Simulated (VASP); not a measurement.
All values below come from LDA (Ceperley-Alder, Perdew-Zunger), VASP's LDA PAW potentials (set 64) (plane waves; VASP 6.6.1).

Input for VASP

POSCAR:
```
SnTe
1
    0.0000000000     3.0208413781     3.0208413781
    3.0208413781     0.0000000000     3.0208413781
    3.0208413781     3.0208413781     0.0000000000
Sn Te
1 1
Direct
  0.0000000000   0.0000000000   0.0000000000
  0.5000000000   0.5000000000   0.5000000000
```

INCAR:
```
ALGO = Normal
EDIFF = 1E-8
ENCUT = 400
IBRION = 8
ISMEAR = 0
LASPH = .TRUE.
LCHARG = .FALSE.
LEPSILON = .TRUE.
LMAXMIX = 4
LREAL = .FALSE.
LWAVE = .FALSE.
NELM = 100
NSW = 1
PREC = Accurate
SIGMA = 0.01
SYSTEM = SnTe
```

File KPOINTS:
```
kpoints
0
Gamma
 12 12 12
0 0 0
```

POTCAR, in this order: Sn_d Te (LDA.64 set). Program: vasp_std.

Output

**OSZICAR**
```
...
RMM:  11    -0.792752423429E+01   -0.11978E-07   -0.68854E-07  1414   0.796E-05
RMM:  12    -0.792752423438E+01   -0.90548E-10    0.83295E-08  1166   0.594E-05
 Linear response to external field, progress :
  Direction:   1
       N       E                     dE             d eps       ncg     rms          rms(c)
RMM:   1    -0.971191909902E+01   -0.97119E+01   -0.69267E+01  5706   0.101E+01
RMM:   2    -0.221083579831E+02   -0.12396E+02   -0.17951E-01  8343   0.253E+00    0.507E+00
RMM:   3    -0.218589523012E+02    0.24941E+00   -0.23887E-01  7009   0.406E+00    0.277E+00
RMM:   4    -0.220725182019E+02   -0.21357E+00   -0.26967E-01  8041   0.414E+00    0.774E-01
RMM:   5    -0.221455589905E+02   -0.73041E-01   -0.26776E-02  8406   0.128E+00    0.150E-01
RMM:   6    -0.221572209481E+02   -0.11662E-01   -0.24937E-03  8816   0.354E-01    0.891E-02
RMM:   7    -0.221621256919E+02   -0.49047E-02   -0.36594E-04  7892   0.118E-01    0.137E-02
RMM:   8    -0.221630693929E+02   -0.94370E-03   -0.95177E-04  8613   0.444E-02    0.788E-03
RMM:   9    -0.221630910227E+02   -0.21630E-04   -0.22980E-04  8644   0.141E-02    0.219E-03
RMM:  10    -0.221630773650E+02    0.13658E-04   -0.12238E-04  8918   0.482E-03    0.747E-04
RMM:  11    -0.221630814547E+02   -0.40898E-05    0.13752E-05  9171   0.131E-03    0.260E-04
RMM:  12    -0.221630825571E+02   -0.11024E-05    0.10945E-05  9091   0.383E-04    0.809E-05
RMM:  13    -0.221630827807E+02   -0.22359E-06    0.28196E-06  6119   0.119E-04    0.316E-05
RMM:  14    -0.221630817080E+02    0.10727E-05    0.30922E-06  2968   0.578E-05    0.999E-06
 Linear response to external field, progress :
  Direction:   2
       N       E                     dE             d eps       ncg     rms          rms(c)
RMM:   1    -0.971116902348E+01   -0.97112E+01   -0.69259E+01  5721   0.101E+01
RMM:   2    -0.221083201206E+02   -0.12397E+02   -0.17945E-01  8342   0.253E+00    0.507E+00
RMM:   3    -0.218589103313E+02    0.24941E+00   -0.23888E-01  7007   0.406E+00    0.277E+00
RMM:   4    -0.220724207536E+02   -0.21351E+00   -0.26931E-01  8056   0.414E+00    0.773E-01
RMM:   5    -0.221455875068E+02   -0.73167E-01   -0.26758E-02  8348   0.129E+00    0.149E-01
RMM:   6    -0.221571823163E+02   -0.11595E-01   -0.25066E-03  8878   0.361E-01    0.891E-02
RMM:   7    -0.221621192034E+02   -0.49369E-02   -0.28454E-04  7848   0.118E-01    0.137E-02
RMM:   8    -0.221630472970E+02   -0.92809E-03   -0.14261E-04  8659   0.446E-02    0.803E-03
RMM:   9    -0.221630661370E+02   -0.18840E-04   -0.20829E-04  8569   0.142E-02    0.222E-03
RMM:  10    -0.221630576580E+02    0.84790E-05   -0.82258E-05  9035   0.487E-03    0.738E-04
RMM:  11    -0.221630610526E+02   -0.33946E-05    0.25638E-05  9153   0.128E-03    0.258E-04
RMM:  12    -0.221630612492E+02   -0.19664E-06    0.12151E-05  9017   0.379E-04    0.787E-05
RMM:  13    -0.221630616323E+02   -0.38312E-06    0.16761E-06  6270   0.118E-04    0.280E-05
RMM:  14    -0.221630605561E+02    0.10762E-05    0.19508E-06  2914   0.573E-05    0.896E-06
 Linear response to external field, progress :
  Direction:   3
       N       E                     dE             d eps       ncg     rms          rms(c)
RMM:   1    -0.971117044399E+01   -0.97112E+01   -0.69259E+01  5722   0.101E+01
RMM:   2    -0.221083794592E+02   -0.12397E+02   -0.18017E-01  8337   0.253E+00    0.507E+00
RMM:   3    -0.218588991585E+02    0.24948E+00   -0.23911E-01  7004   0.406E+00    0.277E+00
RMM:   4    -0.220724479621E+02   -0.21355E+00   -0.26973E-01  8053   0.414E+00    0.773E-01
RMM:   5    -0.221455740756E+02   -0.73126E-01   -0.26768E-02  8345   0.129E+00    0.149E-01
RMM:   6    -0.221571862086E+02   -0.11612E-01   -0.25103E-03  8878   0.361E-01    0.891E-02
RMM:   7    -0.221621171259E+02   -0.49309E-02   -0.30126E-04  7843   0.118E-01    0.137E-02
RMM:   8    -0.221630469652E+02   -0.92984E-03   -0.26094E-04  8664   0.446E-02    0.803E-03
RMM:   9    -0.221630660706E+02   -0.19105E-04   -0.19224E-04  8575   0.142E-02    0.223E-03
RMM:  10    -0.221630573080E+02    0.87626E-05   -0.56897E-05  9027   0.487E-03    0.740E-04
RMM:  11    -0.221630610630E+02   -0.37551E-05    0.17455E-05  9161   0.128E-03    0.257E-04
RMM:  12    -0.221630612605E+02   -0.19742E-06    0.21694E-05  9035   0.377E-04    0.788E-05
RMM:  13    -0.221630616749E+02   -0.41444E-06    0.28673E-06  6207   0.117E-04    0.279E-05
RMM:  14    -0.221630605803E+02    0.10946E-05    0.82336E-07  2873   0.571E-05    0.882E-06
 Linear response DOF=           2
 Linear response progress:
  Degree of freedom:   1/  2
       N       E                     dE             d eps       ncg     rms          rms(c)
RMM:   1    -0.216605615315E+00   -0.21661E+00    0.42332E-01  5646   0.126E+01
RMM:   2    -0.222347165192E+00   -0.57415E-02   -0.12668E-02  7943   0.102E+00    0.982E-02
RMM:   3    -0.222207060990E+00    0.14010E-03   -0.89034E-04  8504   0.278E-01    0.511E-02
RMM:   4    -0.221985621017E+00    0.22144E-03   -0.88821E-05  8491   0.858E-02    0.908E-03
RMM:   5    -0.221992059864E+00   -0.64388E-05   -0.88201E-06  8661   0.270E-02    0.410E-03
RMM:   6    -0.222002834914E+00   -0.10775E-04   -0.17618E-06  8662   0.922E-03    0.112E-03
RMM:   7    -0.222001405955E+00    0.14290E-05   -0.42107E-07  8890   0.372E-03    0.757E-04
RMM:   8    -0.221998503849E+00    0.29021E-05    0.99668E-08  8654   0.165E-03    0.189E-04
RMM:   9    -0.221998773216E+00   -0.26937E-06    0.33957E-07  9154   0.786E-04    0.208E-04
RMM:  10    -0.221998363654E+00    0.40956E-06    0.62336E-07  8858   0.395E-04    0.121E-04
RMM:  11    -0.221998197405E+00    0.16625E-06    0.52164E-07  9234   0.198E-04    0.134E-04
RMM:  12    -0.221998256834E+00   -0.59429E-07    0.25252E-07  9019   0.110E-04    0.891E-05
RMM:  13    -0.221998195010E+00    0.61825E-07    0.11448E-07  9111   0.547E-05    0.393E-05
RMM:  14    -0.221998178520E+00    0.16490E-07    0.66256E-08  8495   0.280E-05    0.375E-05
RMM:  15    -0.221998133618E+00    0.44902E-07    0.27238E-08  8192   0.166E-05    0.111E-05
RMM:  16    -0.221998109777E+00    0.23841E-07    0.17737E-08  8156   0.988E-06    0.324E-06
RMM:  17    -0.221998113737E+00   -0.39603E-08    0.56646E-09  5705   0.539E-06    0.330E-07
 Linear response progress:
  Degree of freedom:   2/  2
       N       E                     dE             d eps       ncg     rms          rms(c)
RMM:   1    -0.474218131395E-01   -0.47422E-01    0.60724E-02  9355   0.109E+00
RMM:   2    -0.475142438567E-01   -0.92431E-04   -0.22692E-03  8447   0.282E-01    0.813E-02
RMM:   3    -0.476595923817E-01   -0.14535E-03   -0.19402E-04  8451   0.849E-02    0.557E-02
RMM:   4    -0.478786522912E-01   -0.21906E-03   -0.30815E-05  8321   0.418E-02    0.671E-03
RMM:   5    -0.478855703708E-01   -0.69181E-05   -0.14892E-06  8529   0.103E-02    0.330E-03
RMM:   6    -0.478884684927E-01   -0.28981E-05   -0.12221E-07  8313   0.298E-03    0.989E-04
RMM:   7    -0.478862720155E-01    0.21965E-05    0.70125E-08  8604   0.711E-04    0.140E-04
RMM:   8    -0.478866577179E-01   -0.38570E-06   -0.28000E-07  8195   0.250E-04    0.421E-05
RMM:   9    -0.478867632313E-01   -0.10551E-06    0.27486E-07  9042   0.883E-05    0.139E-05
RMM:  10    -0.478867577962E-01    0.54350E-08    0.53337E-07  9065   0.242E-05    0.417E-06
RMM:  11    -0.478867339166E-01    0.23880E-07    0.21758E-08  8725   0.691E-06    0.243E-06
RMM:  12    -0.478867398332E-01   -0.59166E-08   -0.11903E-08  6978   0.310E-06    0.438E-07
 Linear response finished
```

**OUTCAR**
```
------------------------ aborting loop because EDIFF is reached ----------------------------------------

 HEAD OF MICROSCOPIC STATIC DIELECTRIC TENSOR (INDEPENDENT PARTICLE, excluding Hartree and local field effects)
 ------------------------------------------------------
         146.480256    -0.000000     0.000000
           0.000000   146.480256    -0.000000
          -0.000000     0.000000   146.480256
 ------------------------------------------------------

 MACROSCOPIC STATIC DIELECTRIC TENSOR (including local field effects in DFT)
 ------------------------------------------------------
         143.164727    -0.000000     0.000000
           0.000000   143.164727     0.000000
          -0.000000    -0.000000   143.164727
 ------------------------------------------------------

 PIEZOELECTRIC TENSOR (including local field effects)  for field in x, y, z        (e  Angst)
          XX          YY          ZZ          XY          YZ          ZX
  --------------------------------------------------------------------------------
  x     0.00000     0.00000     0.00000     0.00000     0.00000     0.00000
  y     0.00000     0.00000     0.00000     0.00000     0.00000     0.00000
  z     0.00000     0.00000     0.00000     0.00000     0.00000     0.00000

 PIEZOELECTRIC TENSOR (including local field effects)  for field in x, y, z        (C/m^2)
          XX          YY          ZZ          XY          YZ          ZX
  --------------------------------------------------------------------------------
  x     0.00000     0.00000     0.00000     0.00000     0.00000     0.00000
  y     0.00000     0.00000     0.00000     0.00000     0.00000     0.00000
  z     0.00000     0.00000     0.00000     0.00000     0.00000     0.00000

 BORN EFFECTIVE CHARGES (including local field effects) (in |e|, cummulative output)
 ---------------------------------------------------------------------------------
 ion    1
    1     9.42214     0.00000     0.00000
    2     0.00000     9.42214     0.00000
    3     0.00000     0.00000     9.42214
 ion    2
    1    -9.42214     0.00000     0.00000
    2     0.00000    -9.42214     0.00000
    3     0.00000     0.00000    -9.42214

   1 f  =    2.365189 THz    14.860922 2PiTHz   78.894219 cm-1     9.781632 meV
             X         Y         Z           dx          dy          dz
      0.000000  0.000000  0.000000     0.000000    0.723471    0.000000
      3.020841  3.020841  3.020841     0.000000   -0.690355    0.000000

   2 f  =    2.365189 THz    14.860922 2PiTHz   78.894219 cm-1     9.781632 meV
             X         Y         Z           dx          dy          dz
      0.000000  0.000000  0.000000     0.723471    0.000000    0.000000
      3.020841  3.020841  3.020841    -0.690355    0.000000    0.000000

   3 f  =    2.365189 THz    14.860922 2PiTHz   78.894219 cm-1     9.781632 meV
             X         Y         Z           dx          dy          dz
      0.000000  0.000000  0.000000     0.000000    0.000000    0.723471
      3.020841  3.020841  3.020841     0.000000    0.000000   -0.690355

   4 f/i=    0.012697 THz     0.079777 2PiTHz    0.423525 cm-1     0.052510 meV
             X         Y         Z           dx          dy          dz
      0.000000  0.000000  0.000000    -0.690355    0.000000    0.000000
      3.020841  3.020841  3.020841    -0.723471    0.000000    0.000000

   5 f/i=    0.012697 THz     0.079777 2PiTHz    0.423525 cm-1     0.052510 meV
             X         Y         Z           dx          dy          dz
      0.000000  0.000000  0.000000     0.000000   -0.690355    0.000000
      3.020841  3.020841  3.020841     0.000000   -0.723471    0.000000

   6 f/i=    0.012697 THz     0.079777 2PiTHz    0.423525 cm-1     0.052510 meV
             X         Y         Z           dx          dy          dz
      0.000000  0.000000  0.000000     0.000000    0.000000   -0.690355
      3.020841  3.020841  3.020841     0.000000    0.000000   -0.723471

 MACROSCOPIC STATIC DIELECTRIC TENSOR IONIC CONTRIBUTION
 ------------------------------------------------------
         207.071557     0.000000     0.000000
           0.000000   207.071557    -0.000000
           0.000000    -0.000000   207.071557
 ------------------------------------------------------

 ELASTIC MODULI CONTR FROM IONIC RELAXATION (kBar)
 Direction    XX          YY          ZZ          XY          YZ          ZX
 --------------------------------------------------------------------------------
 XX           0.0000      0.0000      0.0000      0.0000      0.0000      0.0000
 YY           0.0000      0.0000      0.0000      0.0000      0.0000      0.0000
 ZZ           0.0000      0.0000      0.0000      0.0000      0.0000      0.0000
 XY           0.0000      0.0000      0.0000      0.0000      0.0000      0.0000
 YZ           0.0000      0.0000      0.0000      0.0000      0.0000      0.0000
 ZX           0.0000      0.0000      0.0000      0.0000      0.0000      0.0000
 --------------------------------------------------------------------------------

 PIEZOELECTRIC TENSOR IONIC CONTR  for field in x, y, z        (C/m^2)
          XX          YY          ZZ          XY          YZ          ZX
  --------------------------------------------------------------------------------
  x     0.00000     0.00000     0.00000     0.00000     0.00000     0.00000
  y     0.00000     0.00000     0.00000     0.00000     0.00000     0.00000
  z     0.00000     0.00000     0.00000     0.00000     0.00000     0.00000
```
(Selected blocks of OUTCAR.)

The dielectric response may not be converged in the k-mesh; for small gaps it tends to come out too large.

The compound is SnTe in the rock salt structure, which distorts at low temperature. This cell is one point of a volume scan, at 0.91 of the reference volume.
